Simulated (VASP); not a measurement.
Calculation: PBE GGA, VASP's PBE PAW potentials (set 64) (plane waves; VASP 6.6.1).

VASP input:

### POSCAR
```
ZrGe
4.4972090
  1.0000000000   0.0000000000   0.0000000000
 -0.4999998888   0.8660253504   0.0000000000
  0.0000000000   0.0000000000   1.3937551046
Zr Ge
2 2
direct
  0.0000000000   0.0000000000   0.0000000000
  0.0000000000   0.0000000000   0.5000000000
  0.3333330000   0.6666670000   0.2500000000
  0.6666670000   0.3333330000   0.7500000000
```

**INCAR**
```
ALGO  =  Normal
EDIFF  =  1E-8
ENCUT  =  300
GGA  =  PE
IBRION  =  8
ISIF  =  2
ISMEAR  =  -1
LASPH  =  .TRUE.
LCHARG  =  .FALSE.
LEPSILON  =  .TRUE.
LMAXMIX  =  4
LREAL  =  .FALSE.
LWAVE  =  .FALSE.
NELM  =  100
NSW  =  1
PREC  =  Accurate
SIGMA  =  0.1
SYSTEM  =  ZrGe
```

**KPOINTS**
```
K-points
0
Gamma
 5 5 3
```

POTCAR, in this order: Zr_sv Ge_d (PBE.64 set). Program: vasp_std.

The run wrote:

**OUTCAR**
```
 ion  position               nearest neighbor table
   1  0.000  0.000  0.000-   3 3.03   4 3.03   3 3.03   4 3.03   4 3.03   3 3.03   2 3.13   2 3.13
  LATTYP: Found a hexagonal cell.
 ALAT       =     4.4972090000
 C/A-ratio  =     1.3937551046
 Subroutine PRICEL returns:
 Original cell was already a primitive cell.
 Subroutine GETGRP returns: Found 24 space group operations
The static configuration has the point symmetry D_3d.
 The point group associated with its full space group is D_6h.
The dynamic configuration has the point symmetry D_3d.
 Subroutine INISYM returns: Found 24 space group operations
 Subroutine IBZKPT returns following result:
 Found     10 irreducible k-points:

 Following reciprocal coordinates:
            Coordinates               Weight
  0.000000  0.000000  0.000000      1.000000
  0.200000 -0.000000  0.000000      6.000000
  0.400000 -0.000000  0.000000      6.000000
  0.200000  0.200000  0.000000      6.000000
  0.400000  0.200000  0.000000      6.000000
  0.000000  0.000000  0.333333      2.000000
  0.200000 -0.000000  0.333333     12.000000
  0.400000 -0.000000  0.333333     12.000000
  0.200000  0.200000  0.333333     12.000000
  0.400000  0.200000  0.333333     12.000000
 Subroutine IBZKPT_HF returns following result:
   k-points           NKPTS =     10   k-points in BZ     NKDIM =     10   number of bands    NBANDS=     31
   number of dos      NEDOS =    301   number of ions     NIONS =      4
   total plane-waves  NPLWV =  28224
   dimension x,y,z NGX =    28 NGY =   28 NGZ =   36
   dimension x,y,z NGXF=    56 NGYF=   56 NGZF=   72
   ions per type =               2   2
   PREC   = accura    normal or accurate (medium, high low for compatibility)
   ISTART =      0    job   : 0-new  1-cont  2-samecut
   ICHARG =      2    charge: 1-file 2-atom 10-const
   ISPIN  =      1    spin polarized calculation?
   LNONCOLLINEAR =      F non collinear calculations
   LSORBIT =      F    spin-orbit coupling
   INIWAV =      1    electr: 0-lowe 1-rand  2-diag
   ENCUT  =  300.0 eV  22.05 Ry    4.70 a.u.   6.35  6.35  8.85*2*pi/ulx,y,z
   NELM   =    100;   NELMIN=  2; NELMDL= -5     # of ELM steps
   EDIFF  = 0.1E-07   stopping-criterion for ELM
   LREAL  =      F    real-space projection
   NLSPLINE    = F    spline interpolate recip. space projectors
   LMAXMIX     =    4 max onsite mixed and CHGCAR
   VOSKOWN=      0    Vosko Wilk Nusair interpolation
   EDIFFG = 0.1E-06   stopping-criterion for IOM
   NSW    =      1    number of steps for IOM
   NBLOCK =      1;   KBLOCK =      1    inner block; outer block
   IBRION =      8    ionic relax: 0-MD 1-quasi-New 2-CG
   NFREE  =      0    steps in history (QN), initial steepest desc. (CG)
   ISIF   =      2    stress and relaxation
   ISYM   =      2    0-nonsym 1-usesym 2-fastsym
   TEIN   =    0.0    initial temperature
   TEBEG  =    0.0;   TEEND  =   0.0 temperature during run
   SMASS  =  -3.00    Nose mass-parameter (am)
   PSTRESS=    0.0 pullay stress
   NELECT =      52.0000    total number of electrons
   EFERMI =   0.00;   METHOD = LEGACY
   ISMEAR =    -1;   SIGMA  =   0.10  broadening in eV -4-tet -1-fermi 0-gaus
   IALGO  =     38    algorithm
   LDIAG  =      T    sub-space diagonalisation (order eigenvalues)
   IMIX   =      4    mixing-type and parameters
     AMIX     =   0.40;   BMIX     =  1.00
     AMIX_MAG =   1.60;   BMIX_MAG =  1.00
     AMIN     =   0.10
   GGA     = PE    functional components
   VOSKOWN =     0    Vosko Wilk Nusair interpolation
   LHFCALC =     F    Hartree Fock is set to
   LHFONE  =     F    Hartree Fock one center treatment
   AEXX    =    0.0000 exact exchange contribution
   IVDW    =     0    specifies the selected vdW correction
   LEPSILON=     T    determine dielectric tensor
...
```

OSZICAR:
```
...
RMM:   2    -0.698199555695E+00    0.43242E-01   -0.25212E-01  2580   0.186E+00    0.201E-01
RMM:   3    -0.701945337330E+00   -0.37458E-02   -0.49948E-02  3239   0.634E-01    0.692E-02
RMM:   4    -0.704164400712E+00   -0.22191E-02   -0.57963E-03  3584   0.209E-01    0.432E-02
RMM:   5    -0.704688854289E+00   -0.52445E-03   -0.15645E-03  3550   0.113E-01    0.152E-02
RMM:   6    -0.704663961019E+00    0.24893E-04   -0.52189E-04  3866   0.578E-02    0.117E-02
RMM:   7    -0.704639270020E+00    0.24691E-04   -0.19498E-04  3805   0.349E-02    0.192E-03
RMM:   8    -0.704646373958E+00   -0.71039E-05   -0.10105E-04  3975   0.219E-02    0.113E-03
RMM:   9    -0.704662257543E+00   -0.15884E-04   -0.60422E-05  3958   0.148E-02    0.690E-04
RMM:  10    -0.704670090299E+00   -0.78328E-05   -0.34760E-05  4000   0.107E-02    0.499E-04
RMM:  11    -0.704684089976E+00   -0.14000E-04   -0.25647E-05  3820   0.824E-03    0.449E-04
RMM:  12    -0.704689209102E+00   -0.51191E-05   -0.19033E-05  3873   0.658E-03    0.329E-04
RMM:  13    -0.704689167396E+00    0.41705E-07   -0.14441E-05  3925   0.526E-03    0.174E-04
RMM:  14    -0.704691611438E+00   -0.24440E-05   -0.10622E-05  3989   0.435E-03    0.161E-04
RMM:  15    -0.704690289510E+00    0.13219E-05   -0.83668E-06  3937   0.373E-03    0.282E-04
RMM:  16    -0.704691905596E+00   -0.16161E-05   -0.74568E-06  3988   0.322E-03    0.303E-04
RMM:  17    -0.704693828302E+00   -0.19227E-05   -0.52371E-06  3888   0.280E-03    0.287E-04
RMM:  18    -0.704696341147E+00   -0.25128E-05   -0.47487E-06  3752   0.251E-03    0.257E-04
 Linear response progress:
  Degree of freedom:   2/  4
       N       E                     dE             d eps       ncg     rms          rms(c)
RMM:   1    -0.741821843108E+00   -0.74182E+00    0.44514E+00   880   0.112E+01
RMM:   2    -0.685436751699E+00    0.56385E-01   -0.32584E-01  1242   0.256E+00    0.221E-01
RMM:   3    -0.688446539433E+00   -0.30098E-02   -0.66158E-02  1342   0.924E-01    0.725E-02
RMM:   4    -0.690713281626E+00   -0.22667E-02   -0.54721E-03  1494   0.274E-01    0.470E-02
RMM:   5    -0.691053924133E+00   -0.34064E-03   -0.15689E-03  1541   0.123E-01    0.210E-02
RMM:   6    -0.690955902364E+00    0.98022E-04   -0.48019E-04  1579   0.685E-02    0.101E-02
RMM:   7    -0.690994284032E+00   -0.38382E-04   -0.22582E-04  1797   0.366E-02    0.459E-03
RMM:   8    -0.691001380954E+00   -0.70969E-05   -0.10042E-04  1709   0.256E-02    0.146E-03
RMM:   9    -0.691013089147E+00   -0.11708E-04   -0.57541E-05  1780   0.151E-02    0.960E-04
RMM:  10    -0.691019718616E+00   -0.66295E-05   -0.59305E-05  1805   0.107E-02    0.495E-04
RMM:  11    -0.691026561109E+00   -0.68425E-05   -0.83039E-06  1818   0.747E-03    0.231E-04
RMM:  12    -0.691029120739E+00   -0.25596E-05   -0.16002E-05  1863   0.569E-03    0.195E-04
RMM:  13    -0.691032486104E+00   -0.33654E-05   -0.13624E-05  1811   0.446E-03    0.126E-04
RMM:  14    -0.691033803602E+00   -0.13175E-05   -0.10494E-05  1917   0.353E-03    0.142E-04
RMM:  15    -0.691031269787E+00    0.25338E-05   -0.96871E-06  1656   0.300E-03    0.356E-04
RMM:  16    -0.691036691903E+00   -0.54221E-05   -0.90237E-06  1720   0.270E-03    0.118E-04
RMM:  17    -0.691037782312E+00   -0.10904E-05   -0.91126E-06  1837   0.222E-03    0.123E-04
RMM:  18    -0.691038387618E+00   -0.60531E-06   -0.68041E-06  1888   0.187E-03    0.122E-04
RMM:  19    -0.691038271000E+00    0.11662E-06   -0.62196E-06  1861   0.164E-03    0.185E-04
RMM:  20    -0.691038352520E+00   -0.81521E-07   -0.55154E-06  1941   0.145E-03    0.212E-04
RMM:  21    -0.691038038532E+00    0.31399E-06   -0.46277E-06  1699   0.131E-03    0.261E-04
RMM:  22    -0.691038267224E+00   -0.22869E-06   -0.45573E-06  1872   0.118E-03    0.269E-04
RMM:  23    -0.691038381697E+00   -0.11447E-06   -0.36318E-06  1911   0.108E-03    0.286E-04
RMM:  24    -0.691038459600E+00   -0.77903E-07   -0.33993E-06  1875   0.990E-04    0.296E-04
 Linear response progress:
  Degree of freedom:   3/  4
       N       E                     dE             d eps       ncg     rms          rms(c)
RMM:   1    -0.189760032931E+00   -0.18976E+00    0.79002E+00  2123   0.398E+01
RMM:   2    -0.196727244958E+00   -0.69672E-02   -0.16141E-02  2987   0.585E-01    0.613E-02
RMM:   3    -0.196855643639E+00   -0.12840E-03   -0.18382E-03  3238   0.189E-01    0.387E-02
RMM:   4    -0.197072335723E+00   -0.21669E-03   -0.40794E-04  3678   0.748E-02    0.981E-03
RMM:   5    -0.197090006199E+00   -0.17670E-04   -0.12778E-04  4029   0.312E-02    0.582E-03
RMM:   6    -0.197116146407E+00   -0.26140E-04   -0.46231E-05  4148   0.184E-02    0.186E-03
RMM:   7    -0.197105626929E+00    0.10519E-04   -0.22570E-05  4346   0.116E-02    0.945E-04
RMM:   8    -0.197110329103E+00   -0.47022E-05   -0.13483E-05  4324   0.774E-03    0.431E-04
RMM:   9    -0.197110860195E+00   -0.53109E-06   -0.58636E-06  4493   0.512E-03    0.272E-04
RMM:  10    -0.197112587181E+00   -0.17270E-05   -0.45902E-06  4516   0.358E-03    0.150E-04
RMM:  11    -0.197113725575E+00   -0.11384E-05   -0.29195E-06  4507   0.256E-03    0.961E-05
RMM:  12    -0.197114844754E+00   -0.11192E-05   -0.25550E-06  4480   0.191E-03    0.600E-05
RMM:  13    -0.197114458486E+00    0.38627E-06   -0.10581E-06  4470   0.142E-03    0.820E-05
RMM:  14    -0.197114103467E+00    0.35502E-06   -0.11629E-06  4486   0.110E-03    0.186E-04
RMM:  15    -0.197114367158E+00   -0.26369E-06   -0.44296E-07  4402   0.860E-04    0.166E-04
RMM:  16    -0.197114617096E+00   -0.24994E-06   -0.64172E-07  4498   0.689E-04    0.143E-04
RMM:  17    -0.197114844484E+00   -0.22739E-06   -0.27694E-07  4455   0.574E-04    0.120E-04
RMM:  18    -0.197114946190E+00   -0.10171E-06   -0.31139E-07  4491   0.470E-04    0.114E-04
RMM:  19    -0.197114974632E+00   -0.28442E-07   -0.11699E-07  4512   0.396E-04    0.121E-04
 Linear response progress:
  Degree of freedom:   4/  4
       N       E                     dE             d eps       ncg     rms          rms(c)
RMM:   1    -0.195041331821E+00   -0.19504E+00    0.82506E+00   981   0.403E+01
RMM:   2    -0.201530284430E+00   -0.64890E-02   -0.13979E-02  1314   0.544E-01    0.889E-02
RMM:   3    -0.201572123041E+00   -0.41839E-04   -0.23483E-03  1447   0.215E-01    0.667E-02
RMM:   4    -0.201626930724E+00   -0.54808E-04   -0.40718E-04  1552   0.669E-02    0.382E-02
RMM:   5    -0.201783501168E+00   -0.15657E-03   -0.18872E-04  1567   0.508E-02    0.786E-03
RMM:   6    -0.201773790169E+00    0.97110E-05   -0.84427E-05  1805   0.223E-02    0.516E-03
RMM:   7    -0.201787212092E+00   -0.13422E-04   -0.28459E-05  1843   0.131E-02    0.240E-03
RMM:   8    -0.201782627355E+00    0.45847E-05   -0.11252E-05  1838   0.850E-03    0.131E-03
RMM:   9    -0.201788521250E+00   -0.58939E-05   -0.20121E-06  1821   0.579E-03    0.895E-04
RMM:  10    -0.201788655409E+00   -0.13416E-06    0.81171E-06  1930   0.390E-03    0.446E-04
RMM:  11    -0.201790526553E+00   -0.18711E-05    0.17746E-06  1917   0.271E-03    0.387E-04
RMM:  12    -0.201791289304E+00   -0.76275E-06    0.27966E-06  1908   0.197E-03    0.459E-05
RMM:  13    -0.201791230043E+00    0.59260E-07    0.16697E-06  1948   0.142E-03    0.267E-04
RMM:  14    -0.201791522197E+00   -0.29215E-06    0.19199E-06  1949   0.105E-03    0.214E-04
RMM:  15    -0.201791091900E+00    0.43030E-06    0.99620E-07  1872   0.882E-04    0.503E-04
RMM:  16    -0.201791741196E+00   -0.64930E-06    0.18740E-06  1827   0.757E-04    0.178E-04
RMM:  17    -0.201791802628E+00   -0.61432E-07    0.92454E-07  1988   0.525E-04    0.217E-04
RMM:  18    -0.201791882544E+00   -0.79916E-07    0.10939E-06  1962   0.412E-04    0.211E-04
RMM:  19    -0.201791857139E+00    0.25405E-07    0.81648E-07  1928   0.338E-04    0.268E-04
RMM:  20    -0.201791926776E+00   -0.69637E-07    0.64737E-07  1908   0.287E-04    0.234E-04
 Linear response finished
```

File OUTCAR:
```
------------------------ aborting loop because EDIFF is reached ----------------------------------------

 HEAD OF MICROSCOPIC STATIC DIELECTRIC TENSOR (INDEPENDENT PARTICLE, excluding Hartree and local field effects)
 ------------------------------------------------------
          62.500946     0.000008     0.000000
           0.000008    62.500938     0.000000
          -0.000000     0.000000    59.574025
 ------------------------------------------------------

 MACROSCOPIC STATIC DIELECTRIC TENSOR (including local field effects in DFT)
 ------------------------------------------------------
          62.094021     0.000008     0.000000
           0.000008    62.094013    -0.000000
           0.000000    -0.000000    59.413758
 ------------------------------------------------------

 PIEZOELECTRIC TENSOR (including local field effects)  for field in x, y, z        (e  Angst)
          XX          YY          ZZ          XY          YZ          ZX
  --------------------------------------------------------------------------------
  x     0.00000     0.00000     0.00000     0.00000     0.00000     0.00000
  y     0.00000     0.00000     0.00000     0.00000     0.00000     0.00000
  z     0.00000     0.00000     0.00000     0.00000     0.00000     0.00000

 PIEZOELECTRIC TENSOR (including local field effects)  for field in x, y, z        (C/m^2)
          XX          YY          ZZ          XY          YZ          ZX
  --------------------------------------------------------------------------------
  x     0.00000     0.00000     0.00000     0.00000     0.00000     0.00000
  y     0.00000     0.00000     0.00000     0.00000     0.00000     0.00000
  z     0.00000     0.00000     0.00000     0.00000     0.00000     0.00000

 BORN EFFECTIVE CHARGES (including local field effects) (in |e|, cummulative output)
 ---------------------------------------------------------------------------------
 ion    1
    1     1.78746     0.00000    -0.00000
    2     0.00000     1.78746     0.00000
    3     0.00000     0.00000     0.38633
 ion    2
    1     1.78746     0.00000     0.00000
    2     0.00000     1.78746     0.00000
    3    -0.00000    -0.00000     0.38633
 ion    3
    1    -1.78746    -0.00000     0.00000
    2    -0.00000    -1.78746     0.00000
    3    -0.00000    -0.00000    -0.38633
 ion    4
    1    -1.78746    -0.00000     0.00000
    2    -0.00000    -1.78746     0.00000
    3     0.00000     0.00000    -0.38633

   1 f  =    6.459097 THz    40.583701 2PiTHz  215.452275 cm-1    26.712666 meV
             X         Y         Z           dx          dy          dz
      0.000000  0.000000  0.000000    -0.000000   -0.000000   -0.707107
      0.000000  0.000000  3.134004    -0.000000   -0.000000    0.707107
     -0.000002  2.596466  1.567002     0.000000   -0.000000    0.000000
      2.248607  1.298231  4.701006     0.000000    0.000000    0.000000

   2 f  =    4.040193 THz    25.385283 2PiTHz  134.766340 cm-1    16.708889 meV
             X         Y         Z           dx          dy          dz
      0.000000  0.000000  0.000000    -0.000000    0.000000   -0.000000
      0.000000  0.000000  3.134004    -0.000000    0.000000   -0.000000
     -0.000002  2.596466  1.567002     0.000000   -0.000000   -0.707107
      2.248607  1.298231  4.701006     0.000000   -0.000000    0.707107

   3 f  =    3.985260 THz    25.040127 2PiTHz  132.933963 cm-1    16.481703 meV
             X         Y         Z           dx          dy          dz
      0.000000  0.000000  0.000000    -0.000000    0.000000    0.468990
      0.000000  0.000000  3.134004    -0.000000    0.000000    0.468990
     -0.000002  2.596466  1.567002     0.000000   -0.000000   -0.529196
      2.248607  1.298231  4.701006     0.000000   -0.000000   -0.529196

   4 f  =    3.905347 THz    24.538020 2PiTHz  130.268359 cm-1    16.151211 meV
             X         Y         Z           dx          dy          dz
      0.000000  0.000000  0.000000     0.404990    0.254774    0.000000
      0.000000  0.000000  3.134004     0.404990    0.254774    0.000000
     -0.000002  2.596466  1.567002    -0.440696   -0.277237   -0.000000
      2.248607  1.298231  4.701006    -0.440696   -0.277237   -0.000000

   5 f  =    3.905347 THz    24.538016 2PiTHz  130.268341 cm-1    16.151209 meV
             X         Y         Z           dx          dy          dz
      0.000000  0.000000  0.000000    -0.254774    0.404990   -0.000000
      0.000000  0.000000  3.134004    -0.254774    0.404990   -0.000000
     -0.000002  2.596466  1.567002     0.277237   -0.440696    0.000000
      2.248607  1.298231  4.701006     0.277237   -0.440696    0.000000

   6 f  =    2.853076 THz    17.926408 2PiTHz   95.168386 cm-1    11.799371 meV
             X         Y         Z           dx          dy          dz
      0.000000  0.000000  0.000000    -0.000000    0.000000   -0.000000
      0.000000  0.000000  3.134004     0.000000   -0.000000   -0.000000
     -0.000002  2.596466  1.567002    -0.598523   -0.376524    0.000000
      2.248607  1.298231  4.701006     0.598523    0.376524   -0.000000

   7 f  =    2.853076 THz    17.926405 2PiTHz   95.168372 cm-1    11.799369 meV
             X         Y         Z           dx          dy          dz
      0.000000  0.000000  0.000000    -0.000000   -0.000000    0.000000
      0.000000  0.000000  3.134004     0.000000   -0.000000    0.000000
     -0.000002  2.596466  1.567002    -0.376524    0.598523    0.000000
      2.248607  1.298231  4.701006     0.376524   -0.598523    0.000000

   8 f  =    1.312531 THz     8.246874 2PiTHz   43.781312 cm-1     5.428188 meV
             X         Y         Z           dx          dy          dz
      0.000000  0.000000  0.000000     0.598523    0.376524    0.000000
      0.000000  0.000000  3.134004    -0.598523   -0.376524   -0.000000
     -0.000002  2.596466  1.567002     0.000000   -0.000000    0.000000
      2.248607  1.298231  4.701006     0.000000   -0.000000    0.000000

   9 f  =    1.312531 THz     8.246872 2PiTHz   43.781306 cm-1     5.428188 meV
             X         Y         Z           dx          dy          dz
      0.000000  0.000000  0.000000     0.376524   -0.598523   -0.000000
      0.000000  0.000000  3.134004    -0.376524    0.598523    0.000000
     -0.000002  2.596466  1.567002    -0.000000    0.000000   -0.000000
...
```
(Selected blocks of OUTCAR.)

File OUTCAR:
```
 val. band max:        4.7279581702   @ k =   0.4000   0.2000   0.0000

 cond. band min:       4.9089262402   @ k =   0.4000   0.2000   0.0000


 Fermi energy:         4.7622049875

 k-point     1 :       0.0000    0.0000    0.0000
  band No.  band energies     occupation
      1     -44.5441      2.00000
      2     -44.4864      2.00000
      3     -22.6843      2.00000
      4     -22.5786      2.00000
      5     -22.5785      2.00000
      6     -22.5112      2.00000
      7     -22.5112      2.00000
      8     -22.0949      2.00000
      9     -18.6624      2.00000
     10     -18.6624      2.00000
     11     -18.6541      2.00000
     12     -18.6523      2.00000
     13     -18.6521      2.00000
     14     -18.6521      2.00000
     15     -18.6356      2.00000
     16     -18.6356      2.00000
     17     -18.6295      2.00000
     18     -18.6295      2.00000
     19      -3.7824      2.00000
     20      -1.8095      2.00000
     21       1.8210      2.00000
     22       3.0371      2.00000
     23       3.0371      2.00000
     24       3.8142      1.99985
     25       5.0242      0.13567
     26       5.0242      0.13567
     27       5.8494      0.00004
     28       5.8494      0.00004
     29       6.4986      0.00000
     30       6.4986      0.00000
     31       7.5327      0.00000

 k-point     2 :       0.2000   -0.0000    0.0000
  band No.  band energies     occupation
      1     -44.5437      2.00000
      2     -44.4864      2.00000
      3     -22.6831      2.00000
      4     -22.5860      2.00000
      5     -22.5802      2.00000
      6     -22.5177      2.00000
      7     -22.5137      2.00000
      8     -22.0948      2.00000
      9     -18.6611      2.00000
     10     -18.6595      2.00000
     11     -18.6557      2.00000
     12     -18.6538      2.00000
     13     -18.6535      2.00000
     14     -18.6529      2.00000
     15     -18.6349      2.00000
     16     -18.6338      2.00000
     17     -18.6318      2.00000
...
```

At this cut-off the stress carries a Pulay error, which pulls relaxed volumes low. This cell is a metal: at Γ bands 25 and 26 lie above the Fermi energy, though 52 electrons would fill 26 bands in an insulator. The printed band edges are only the levels next to the Fermi energy, not a gap. The static dielectric tensor and Born charges leave out the metal's free-carrier response, so they are not physical properties of it.

The structure was generated: ZrGe was put into an ordered model structure, which need not be its known phase. The cell was not relaxed at this level. The k-mesh is coarse (spacing up to 0.33 per Å, 2π included), so the numbers may not be converged in it. The run is one of a series of settings (EDIFF = 1E-8, IBRION = 8, LEPSILON = .TRUE., NSW = 1 against the base run), some of them coarse on purpose.
